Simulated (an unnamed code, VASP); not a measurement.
# MoS2: VASP beside the unnamed code, part 2 of 2

Aim: how closely do two programs agree when they are given the same cell, functional and k mesh? Of the first pair: The structure shown is the start of the unnamed-code relaxation below; VASP solves that cell, so the two are compared at the walk's first step.

VASP 6.6.1 and the unnamed code.

So far: The structure; the unnamed code: relaxation, PBEsol; VASP: single point, PBEsol, start cell, pair 1.

### Step 3. VASP: single point, PBEsol, start cell, pair 1 (continued)

Level of this step: PBEsol, no spin polarisation; plane waves and PAW (Mo_sv, S) (VASP).

Numbers of over 12 decimals in the logs are rounded to 6 here.

Parts of OUTCAR (step 3):

```text
ion  position               nearest neighbor table
   1  0.000  0.000  0.339-   3 2.41   3 2.41   2 2.41   2 2.41   2 2.44   3 2.44
   2  0.329  0.658  0.392-   1 2.41   1 2.41   1 2.44
   3  0.671  0.342  0.286-   1 2.41   1 2.41   1 2.44

  LATTYP: Found a base centered orthorhombic cell.
 ALAT       =     3.1120395930
 B/A-ratio  =     1.8186533481
 C/A-ratio  =     9.4805991757

 Subroutine GETGRP returns: Found  4 space group operations
 (whereof  2 operations were pure point group operations)

The static configuration has the point symmetry C_1h.
 The point group associated with its full space group is C_2h.

 Found     64 irreducible k-points:

   k-points           NKPTS =     64   k-points in BZ     NKDIM =     64   number of bands    NBANDS=     19

   dimension x,y,z NGX =    20 NGY =   24 NGZ =  192
   dimension x,y,z NGXF=    40 NGYF=   48 NGZF=  384

   ENCUT  =  400.0 eV  29.40 Ry    5.42 a.u.   5.07  5.27 48.11*2*pi/ulx,y,z

   NELECT =      26.0000    total number of electrons

 k-points in reciprocal lattice and weights: Automatic mesh
   0.00000000  0.00000000  0.00000000       0.004
   0.06666667  0.00000000  0.00000000       0.018
   0.13333333  0.00000000  0.00000000       0.018
   0.20000000  0.00000000  0.00000000       0.018
   0.26666667  0.00000000  0.00000000       0.018
   0.33333333  0.00000000  0.00000000       0.018
   0.40000000  0.00000000  0.00000000       0.018
   0.46666667 -0.00000000  0.00000000       0.018
   0.00000000  0.06666667  0.00000000       0.009
[...]
0.00000000  0.46666667  0.00000000       0.009
   0.06666667  0.46666667  0.00000000       0.009

 dipolmoment           0.000000      0.000000      0.000000 electrons x Angstroem

 average (electrostatic) potential at core
       1 -84.7644       2 -94.5849       3 -94.5849

 E-fermi :  -2.4502

 k-point     1 :       0.0000    0.0000    0.0000
  band No.  band energies     occupation
    ...
     11      -3.7006      2.00000
     12      -3.3477      2.00000
     13      -3.1976      2.00000
     14      -2.9059      2.00587
     15      -2.5100      1.48203
     16       0.6819     -0.00000
     17       0.8618     -0.00000
     18       2.1773      0.00000
     19       2.2554      0.00000

 k-point     2 :       0.0667    0.0000    0.0000
  band No.  band energies     occupation
    ...
     11      -3.9466      2.00000
     12      -3.7380      2.00000
     13      -3.3314      2.00000
     14      -2.5412      1.68890
     15      -2.4330      0.85484
     16       0.5395     -0.00000
     17       0.7061     -0.00000
     18       2.2852      0.00000
     19       2.3583      0.00000

 k-point     3 :       0.1333    0.0000    0.0000
  band No.  band energies     occupation
    ...
      9      -6.3759      2.00000
     10      -4.9741      2.00000
     11      -4.5778      2.00000
     12      -4.2669      2.00000
     13      -3.3970      2.00000
     14      -2.2900      0.01930
     15      -2.1417     -0.05144
     16       0.0987     -0.00000
     17       0.6099     -0.00000
     18       2.5726      0.00000
    ...

  Total        0.0744536     -2.6451991     -0.4849329      0.0000000     -0.1294248      0.0000000
  in kB        0.4590976    -16.3108988     -2.9902064      0.0000000     -0.7980625      0.0000000
  external PRESSURE =      -6.2806692 kB  Pullay stress =       0.0000000 kB

  energy-cutoff  :      400.00
  volume of cell :      259.83
      direct lattice vectors                 reciprocal lattice vectors
     3.112039593  0.000000000  0.000000000     0.321332673  0.176687148  0.000000000
    -1.556019796  2.829860613  0.000000000     0.000000000  0.353374295  0.000000000
     0.000000000  0.000000000 29.504000000     0.000000000  0.000000000  0.033893709

 POSITION                                       TOTAL-FORCE (eV/Angst)
 -----------------------------------------------------------------------------------
      0.00000      0.00000     10.00000         0.000000      0.000000      0.000000
      0.00000      1.86115     11.57071         0.000000     -0.041385     -0.118886
      1.55602      0.96871      8.42929        -0.000000      0.041385      0.118886
 -----------------------------------------------------------------------------------
    total drift:                                0.000001     -0.000001      0.000041

  FREE ENERGIE OF THE ION-ELECTRON SYSTEM (eV)
  ---------------------------------------------------
  free  energy   TOTEN  =       -22.5096800164 eV

  energy  without entropy=      -22.5093251924  energy(sigma->0) =      -22.50956174

 vacuum level on the upper side and lower side of the slab         2.634         2.634

 total charge
# of ion       s       p       d       tot
------------------------------------------
    1        2.294   6.217   3.905  12.416
    2        1.359   2.304   0.000   3.663
    3        1.359   2.304   0.000   3.663
--------------------------------------------------
tot          5.013  10.825   3.905  19.743

[... 3 further parts left out ...]
```

The run ends at a pressure of -0.63 GPa, with forces up to 0.13 eV/Å.

### Step 4. Side by side

Known differences besides the potentials themselves: the unnamed code cuts the interaction across the vacuum, VASP repeats the sheet with a dipole correction (LDIPOL); the cutoff is 420 eV in the unnamed code and 400 eV in VASP; the unnamed code makes its cores anew for this functional, VASP keeps those of its PBE data sets. Total energies have different zeros and are not compared.

Forces (eV/Å; atoms numbered as in POSCAR):

| atom | unnamed code x, y, z | VASP x, y, z |
| --- | --- | --- |
| Mo1 | 0.000, 0.000, 0.000 | 0.000, 0.000, 0.000 |
| S2 | 0.000, -0.042, -0.127 | 0.000, -0.041, -0.119 |
| S3 | 0.000, 0.042, 0.127 | 0.000, 0.041, 0.119 |

The forces differ by 3.6 meV/Å r.m.s., which is 6.1 % of the r.m.s. force of 0.059 eV/Å (both taken over all components). Where the cell holds vacuum, a pressure given here is an average over it and none of the material.

### Step 5. The unnamed code: relaxation, PBEsol

This run makes the geometry at which the two programs are then compared.

The structure compared here is the end of the unnamed-code relaxation.

This is the run of step 2 again, met here at its other cell.

### Step 6. VASP: single point, PBEsol, relaxed atoms in a fixed cell, pair 2

The same cell, functional, mesh and smearing now go to VASP, with its own data sets.

The input, INCAR:

```
SYSTEM = MoS2
PREC = Accurate
ENCUT = 400
EDIFF = 1E-06
NELM = 120
ISMEAR = 1
SIGMA = 0.2
LREAL = .FALSE.
ALGO = Normal
GGA = PS
NBANDS = 19
LASPH = .TRUE.
LORBIT = 11
LWAVE = .FALSE.
LCHARG = .FALSE.
ISIF = 2
LDIPOL = .TRUE.
IDIPOL = 3
DIPOL = 0.5 0.5 0.339
LVHAR = .TRUE.
GGA_COMPAT = .FALSE.
NELMDL = -8
```

The input, POSCAR:

```
MoS2
1.0
    3.1120395930      0.0000000000      0.0000000000
   -1.5560197965      2.8298606126      0.0000000000
    0.0000000000      0.0000000000     29.5040000000
Mo S
1 2
Direct
    0.0000000000      0.0000000000      0.3389370933
    0.3278195142      0.6556390283      0.3918817599
    0.6721804858      0.3443609717      0.2859924267
```

The input, KPOINTS:

```
Automatic mesh
0
Gamma
15 15 1
0 0 0
```

Potentials, in the order of the species: Mo_sv and S (PBE family, release 64).

Command:

```sh
$ mpirun -np 1 vasp_std
```

Log:

```text
[banner, memory and clock lines left out]
running    1 mpi-ranks, on    1 nodes
[...]
[... a notice as in an earlier step ...]

 LDA part: xc-table for (Slater+PW92), standard interpolation
 POSCAR, INCAR and KPOINTS ok, starting setup
[...]
entering main loop
       N       E                     dE             d eps       ncg     rms          rms(c)
DAV:   1     0.132739758071E+03    0.13274E+03   -0.11839E+04  3456   0.839E+02
DAV:   2    -0.122167124423E+02   -0.14496E+03   -0.14210E+03  3419   0.200E+02
DAV:   3    -0.239817691433E+02   -0.11765E+02   -0.11672E+02  3345   0.527E+01
DAV:   4    -0.241364137718E+02   -0.15464E+00   -0.15279E+00  3299   0.659E+00
[...]
DAV:  25    -0.225108889258E+02   -0.18184E-05   -0.37998E-08  1972   0.899E-04    0.299E-04
DAV:  26    -0.225108901512E+02   -0.12253E-05   -0.23565E-08  1907   0.455E-04    0.103E-04
DAV:  27    -0.225108903806E+02   -0.22939E-06   -0.23931E-09  1678   0.204E-04
   1 F= -.22510890E+02 E0= -.22510887E+02  d E =-.107324E-04
```

OUTCAR, selected parts (step 6):

```text
  Total        0.2373426     -2.3709159     -0.0884306      0.0000000      0.0025802      0.0000000
  in kB        1.4635087    -14.6196063     -0.5452831      0.0000000      0.0159101      0.0000000
  external PRESSURE =      -4.5671269 kB  Pullay stress =       0.0000000 kB

 POSITION                                       TOTAL-FORCE (eV/Angst)
 -----------------------------------------------------------------------------------
      0.00000      0.00000     10.00000         0.000000      0.000000     -0.000000
      0.00000      1.85537     11.56208        -0.000000      0.000699      0.007387
      1.55602      0.97449      8.43792         0.000000     -0.000699     -0.007387
 -----------------------------------------------------------------------------------
    total drift:                                0.000000      0.000000      0.000039

  FREE ENERGIE OF THE ION-ELECTRON SYSTEM (eV)
  ---------------------------------------------------
  free  energy   TOTEN  =       -22.5108903806 eV

  energy  without entropy=      -22.5108796482  energy(sigma->0) =      -22.51088680

[... 2 parts as in an earlier step ...]

[... 1 further part left out ...]
[key lines of the parts left out:]
E-fermi :  -2.4446
```

The run ends at a pressure of -0.46 GPa, with forces up to 0.0074 eV/Å.

### Step 7. Side by side

The largest component of a force difference here is 8 meV/Å. Where the cell holds vacuum, a pressure given here is an average over it and none of the material.

### Step 8. Results

```json
{
  "r.m.s. force difference (single point, PBEsol, start cell, pair 1)": "3.6 meV/Å",
  "r.m.s. force difference (single point, PBEsol, relaxed atoms in a fixed cell, pair 2)": "3.6 meV/Å"
}
```

**Reading.** The r.m.s. force difference is 3.6 meV/Å (single point, PBEsol, start cell, pair 1), within the 12 meV/Å picked in this series as the mark of a large difference. How closely two codes agree says nothing of how well the functional describes the real material.

[Lines on the potential files, build, host, timing and source positions are cut from VASP's logs without a mark.]

[Logs are printed without paths, hosts, clocks, repeated set-up lines and the standing remarks that a program may print on its own settings, such as how far it seeks lower states.]

[Hosts, paths, dates, database ids (printed as entryN), source tags and the programs' standing remarks are cut or masked in the printed files.]

[VASP runs that did not converge can be left out without a line of their own.]
